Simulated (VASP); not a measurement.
# Ti3In (Fm-3m) in VASP: single point with PBEsol

Aim: the single point of Ti3In with PBEsol.

All numbers are computed with VASP 6.6.1; they aren't measurements. Logs are shortened: lines on timing, memory, paths and dates and some standing lists are left out, and cuts for length are marked.

### 1 The cell of the first run

It takes space group Fm-3m (No. 225, cubic). Conventional cell: a = 6.507 Å, b = 6.507 Å, c = 6.507 Å, α = 90.00°, β = 90.00°, γ = 90.00°. In (site symmetry m-3m) has 14 Ti at 2.82 to 3.25 Å within 3.7 Å. Ti (site symmetry m-3m) has 8 Ti at 2.82 Å and 6 In at 3.25 Å within 3.7 Å. Within 3.7 Å of Ti (site symmetry -43m) lie 4 In at 2.82 Å and 10 Ti at 2.82 to 3.25 Å.

### 2 Single point, PBEsol

INCAR reads:

```
SYSTEM = Ti3In
ALGO = Normal
EDIFF = 1E-6
ENCUT = 520
GGA = PS
ISIF = 2
ISMEAR = 1
LASPH = .True.
LCHARG = .False.
LREAL = .False.
LWAVE = .False.
NBANDS = 32
NELM = 100
PREC = Accurate
SIGMA = 0.1
```

KPOINTS reads:

```
k-points
0
Gamma
  6 6 6
  0 0 0
```

POSCAR reads:

```
Ti3In
1.0
    0.0000000000      3.2532981881      3.2532981881
    3.2532981881      0.0000000000      3.2532981881
    3.2532981881      3.2532981881      0.0000000000
In Ti
1 3
Direct
    0.0000000000      0.0000000000      0.0000000000
    0.5000000000      0.5000000000      0.5000000000
    0.2500000000      0.2500000000      0.2500000000
    0.7500000000      0.7500000000      0.7500000000
```

Potentials or basis: VASP PAW PBE potentials, release 64 (In_d, Ti_sv).

Launch:

```
$ cat potpaw_PBE.64/In_d/POTCAR potpaw_PBE.64/Ti_sv/POTCAR > POTCAR
$ mpirun -np 1 vasp_std > vasp.out
```

OUTCAR:

```text
SYSTEM = Ti3In
   EDIFF = 1E-6
   ENCUT = 520
   GGA = PS
   ISIF = 2
   ISMEAR = 1
   LASPH = .True.
   LREAL = .False.
   NELM = 100
   PREC = Accurate

 ion  position               nearest neighbor table
   1  0.000  0.000  0.000-   4 2.82   4 2.82   4 2.82   3 2.82   3 2.82   3 2.82   4 2.82   3 2.82
                             2 3.25   2 3.25   2 3.25   2 3.25   2 3.25   2 3.25
   2  0.500  0.500  0.500-   3 2.82   3 2.82   3 2.82   4 2.82   4 2.82   4 2.82   4 2.82   3 2.82
                             1 3.25   1 3.25   1 3.25   1 3.25   1 3.25   1 3.25
   3  0.250  0.250  0.250-   1 2.82   1 2.82   1 2.82   2 2.82   2 2.82   2 2.82   2 2.82   1 2.82

   4  0.750  0.750  0.750-   2 2.82   2 2.82   2 2.82   1 2.82   1 2.82   1 2.82   2 2.82   1 2.82

  LATTYP: Found a face centered cubic cell.
 ALAT       =     6.5065963762

  Lattice vectors:

 A1 = (   0.0000000000,   3.2532981881,   3.2532981881)
 A2 = (   3.2532981881,   0.0000000000,   3.2532981881)
 A3 = (   3.2532981881,   3.2532981881,   0.0000000000)

Analysis of symmetry for initial positions (statically):
=====================================================================
 Subroutine PRICEL returns:
 Original cell was already a primitive cell.

 Routine SETGRP: Setting up the symmetry group for a
 face centered cubic supercell.

 Subroutine GETGRP returns: Found 48 space group operations
 (whereof 48 operations were pure point group operations)
 out of a pool of 48 trial point group operations.

The static configuration has the point symmetry O_h .

Analysis of symmetry for dynamics (positions and initial velocities):
=====================================================================
 Subroutine PRICEL returns:
 Original cell was already a primitive cell.

 Routine SETGRP: Setting up the symmetry group for a
 face centered cubic supercell.

 Subroutine GETGRP returns: Found 48 space group operations
 (whereof 48 operations were pure point group operations)
 out of a pool of 48 trial point group operations.

The dynamic configuration has the point symmetry O_h .

 Subroutine INISYM returns: Found 48 space group operations
 (whereof 48 operations are pure point group operations),
 and found     1 'primitive' translations

----------------------------------------------------------------------------------------

                                     Primitive cell

  volume of cell :      68.8655

  direct lattice vectors                    reciprocal lattice vectors
     0.000000000  3.253298188  3.253298188    -0.153690185  0.153690185  0.153690185
     3.253298188  0.000000000  3.253298188     0.153690185 -0.153690185  0.153690185
     3.253298188  3.253298188  0.000000000     0.153690185  0.153690185 -0.153690185

  length of vectors
     4.600858420  4.600858420  4.600858420     0.266199209  0.266199209  0.266199209

  position of ions in fractional coordinates (direct lattice)
     0.000000000  0.000000000  0.000000000
     0.500000000  0.500000000  0.500000000
     0.250000000  0.250000000  0.250000000
     0.750000000  0.750000000  0.750000000

  ion indices of the primitive-cell ions
   primitive index   ion index
                 1           1
                 2           2
                 3           3
                 4           4

----------------------------------------------------------------------------------------

 KPOINTS: k-points

Automatic generation of k-mesh.
 Grid dimensions read from file:
 generate k-points for:    6    6    6

 Generating k-lattice:

  Cartesian coordinates                     Fractional coordinates (reciprocal lattice)
    -0.025615031  0.025615031  0.025615031     0.166666667  0.000000000  0.000000000
     0.025615031 -0.025615031  0.025615031     0.000000000  0.166666667  0.000000000
     0.025615031  0.025615031 -0.025615031     0.000000000  0.000000000  0.166666667

  Length of vectors
     0.044366535  0.044366535  0.044366535

  Shift w.r.t. Gamma in fractional coordinates (k-lattice)
     0.000000000  0.000000000  0.000000000

 Subroutine IBZKPT returns following result:
 ===========================================

 Found     16 irreducible k-points:

 Following reciprocal coordinates:
            Coordinates               Weight
  0.000000  0.000000  0.000000      1.000000
  0.166667  0.000000  0.000000      8.000000
  0.333333  0.000000  0.000000      8.000000
  0.500000  0.000000  0.000000      4.000000
  0.166667  0.166667  0.000000      6.000000
  0.333333  0.166667  0.000000     24.000000
[... 8 lines left out ...]
 -0.333333  0.333333  0.166667     24.000000
 -0.333333  0.500000  0.166667     12.000000
   k-points           NKPTS =     16   k-points in BZ     NKDIM =     16   number of bands    NBANDS=     32
   number of dos      NEDOS =    301   number of ions     NIONS =      4
   total plane-waves  NPLWV =  46656
   dimension x,y,z NGX =    36 NGY =   36 NGZ =   36
   dimension x,y,z NGXF=    72 NGYF=   72 NGZF=   72
   ions per type =               1   3
   NGX,Y,Z   is equivalent  to a cutoff of  13.01, 13.01, 13.01 a.u.
   NGXF,Y,Z  is equivalent  to a cutoff of  26.02, 26.02, 26.02 a.u.
 SYSTEM =  Ti3In
   PREC   = accura    normal or accurate (medium, high low for compatibility)
   ISTART =      0    job   : 0-new  1-cont  2-samecut
   ICHARG =      2    charge: 1-file 2-atom 10-const
   ISPIN  =      1    spin polarized calculation?
   LNONCOLLINEAR =      F non collinear calculations
   LSORBIT =      F    spin-orbit coupling
   LASPH  =      T    aspherical Exc in radial PAW
   ENCUT  =  520.0 eV  38.22 Ry    6.18 a.u.   8.55  8.55  8.55*2*pi/ulx,y,z
   NELM   =    100;   NELMIN=  2; NELMDL= -5     # of ELM steps
   EDIFF  = 0.1E-05   stopping-criterion for ELM
   LREAL  =      F    real-space projection
   EDIFFG = 0.1E-04   stopping-criterion for IOM
   NSW    =      0    number of steps for IOM
   IBRION =     -1    ionic relax: 0-MD 1-quasi-New 2-CG
   NFREE  =      0    steps in history (QN), initial steepest desc. (CG)
   ISIF   =      2    stress and relaxation
   ISYM   =      2    0-nonsym 1-usesym 2-fastsym
   POTIM  = 0.5000    time-step for ionic-motion
   TEBEG  =    0.0;   TEEND  =   0.0 temperature during run
   PSTRESS=    0.0 pullay stress
   NELECT =      49.0000    total number of electrons
   NUPDOWN=      -1.0000    fix difference up-down
   EMIN   =  10.00;   EMAX   =-10.00  energy-range for DOS
   EFERMI =   0.00;   METHOD = LEGACY
   ISMEAR =     1;   SIGMA  =   0.10  broadening in eV -4-tet -1-fermi 0-gaus
   EFERMI_NEDOS =   21; number of points for ismear=-14 and -15
   IALGO  =     38    algorithm
   IMIX   =      4    mixing-type and parameters
     AMIX     =   0.40;   BMIX     =  1.00
     AMIX_MAG =   1.60;   BMIX_MAG =  1.00
  volume/ion in A,a.u.               =      17.22       116.18
  Fermi-wavevector in a.u.,A,eV,Ry     =   1.461525  2.761882 29.062807  2.136056
  Thomas-Fermi vector in A             =   2.577847
   LORBIT       =      0    0 simple, 1 ext, 2 COOP (PROOUT), +10 PAW based schemes
   GGA     = PS    functional components
   LHFCALC =     F    Hartree Fock is set to
   AEXX    =    0.0000 exact exchange contribution
   IVDW    =     0    specifies the selected vdW correction
   LEPSILON=     F    determine dielectric tensor
   LRPA    =     F    only Hartree local field effects (RPA)
 non-spin polarized calculation
 Methfessel and Paxton  Order N= 1 SIGMA  =   0.10
  energy-cutoff  :      520.00
  volume of cell :       68.87
 maximum number of plane-waves:      1874
 NGX is ok and might be reduce to    36
   NGX = 17   NGY = 17   NGZ = 17

 number of electron      48.9999990 magnetization

 Free energy of the ion-electron system (eV)
  ---------------------------------------------------
  ext. energy  EPLUGINS =         0.00000000
  ---------------------------------------------------
  free energy    TOTEN  =       -28.20821628 eV

  energy without entropy =      -28.20151557  energy(sigma->0) =      -28.20598271

 E-fermi :   9.1995     XC(G=0): -11.8969

 val. band max:        9.1856405107   @ k =  -0.3333   0.5000   0.1667
 cond. band min:       9.2085157602   @ k =   0.5000   0.3333   0.0000
 fundamental gap:      0.0228752495
 Fermi energy:         9.1994744898

 k-point     1 :       0.0000    0.0000    0.0000
  band No.  band energies     occupation
      1     -47.2267      2.00000
      2     -47.1733      2.00000
      3     -46.8644      2.00000
      4     -23.6257      2.00000
      5     -23.6257      2.00000
      6     -23.6257      2.00000
[... 24 lines left out ...]
     31      12.0957      0.00000
     32      12.1152      0.00000

 k-point     2 :       0.1667    0.0000    0.0000
  band No.  band energies     occupation
      1     -47.2209      2.00000
      2     -47.1755      2.00000
      3     -46.8681      2.00000
      4     -23.6665      2.00000
      5     -23.6479      2.00000
      6     -23.6479      2.00000
[... 24 lines left out ...]
     31      11.9561      0.00000
     32      12.1647      0.00000

 k-point     3 :       0.3333    0.0000    0.0000
  band No.  band energies     occupation
      1     -47.2072      2.00000
      2     -47.1817      2.00000
      3     -46.8758      2.00000
      4     -23.6719      2.00000
      5     -23.6719      2.00000
      6     -23.6701      2.00000
[... 24 lines left out ...]
     31      11.8846      0.00000
     32      12.0125      0.00000

 k-point     4 :       0.5000    0.0000    0.0000
  band No.  band energies     occupation
      1     -47.1952      2.00000
      2     -47.1898      2.00000
      3     -46.8798      2.00000
      4     -23.6812      2.00000
      5     -23.6812      2.00000
      6     -23.6508      2.00000
[... 24 lines left out ...]
     31      11.8220      0.00000
     32      11.9025      0.00000

 k-point     5 :       0.1667    0.1667    0.0000
  band No.  band energies     occupation
      1     -47.2192      2.00000
      2     -47.1760      2.00000
      3     -46.8694      2.00000
      4     -23.6838      2.00000
      5     -23.6838      2.00000
      6     -23.6168      2.00000
[... 304 lines left out ...]
     31      11.7198      0.00000
     32      11.7385      0.00000

 k-point    14 :       0.5000    0.3333    0.1667
  band No.  band energies     occupation
      1     -47.1993      2.00000
      2     -47.1841      2.00000
      3     -46.8814      2.00000
      4     -23.7401      2.00000
      5     -23.6966      2.00000
      6     -23.6552      2.00000
[... 24 lines left out ...]
     31      11.8563      0.00000
     32      12.0138      0.00000

 k-point    15 :      -0.3333    0.3333    0.1667
  band No.  band energies     occupation
      1     -47.1910      2.00000
      2     -47.1896      2.00000
      3     -46.8842      2.00000
      4     -23.7528      2.00000
      5     -23.6744      2.00000
      6     -23.6578      2.00000
[... 24 lines left out ...]
     31      11.5847      0.00000
     32      11.8880      0.00000

 k-point    16 :      -0.3333    0.5000    0.1667
  band No.  band energies     occupation
      1     -47.1923      2.00000
      2     -47.1869      2.00000
      3     -46.8857      2.00000
      4     -23.7696      2.00000
      5     -23.7115      2.00000
      6     -23.6467      2.00000
[... 24 lines left out ...]
     31      11.6588      0.00000
     32      11.6796      0.00000

------------------------ aborting loop because EDIFF is reached ----------------------------------------

  FORCE on cell =-STRESS in cart. coord.  units (eV):
  Direction    XX          YY          ZZ          XY          YZ          ZX
  --------------------------------------------------------------------------------------
  -------------------------------------------------------------------------------------
  Total        0.4562927      0.4562927      0.4562927      0.0000000     -0.0000000     -0.0000000
  in kB       10.6157950     10.6157950     10.6157950      0.0000000     -0.0000000     -0.0000000
  external PRESSURE =      10.6157950 kB  Pullay stress =       0.0000000 kB

 VOLUME and BASIS-vectors are now :
 -----------------------------------------------------------------------------
  energy-cutoff  :      520.00
  volume of cell :       68.87
      direct lattice vectors                 reciprocal lattice vectors
     0.000000000  3.253298188  3.253298188    -0.153690185  0.153690185  0.153690185
     3.253298188  0.000000000  3.253298188     0.153690185 -0.153690185  0.153690185
     3.253298188  3.253298188  0.000000000     0.153690185  0.153690185 -0.153690185

 POSITION                                       TOTAL-FORCE (eV/Angst)
 -----------------------------------------------------------------------------------
      0.00000      0.00000      0.00000         0.000000      0.000000      0.000000
      3.25330      3.25330      3.25330         0.000000      0.000000      0.000000
      1.62665      1.62665      1.62665        -0.000000      0.000000      0.000000
      4.87995      4.87995      4.87995        -0.000000     -0.000000     -0.000000
 -----------------------------------------------------------------------------------
    total drift:                                0.000000      0.000000      0.000000

  FREE ENERGIE OF THE ION-ELECTRON SYSTEM (eV)
  ---------------------------------------------------
  free  energy   TOTEN  =       -28.2082162817 eV

  energy  without entropy=      -28.2015155677  energy(sigma->0) =      -28.20598271
```

Wall time 32 s (1 thread of Intel Xeon 6975P-C, shared host); peak memory 0.21 GiB.

Results:

* Free energy: -28.2082 eV
* Pressure: 1.1 GPa

Caveat: the PAW data sets were made with another functional, which shifts forces and pressure a little; spin-orbit coupling is left out, which moves the levels of the heavy elements.
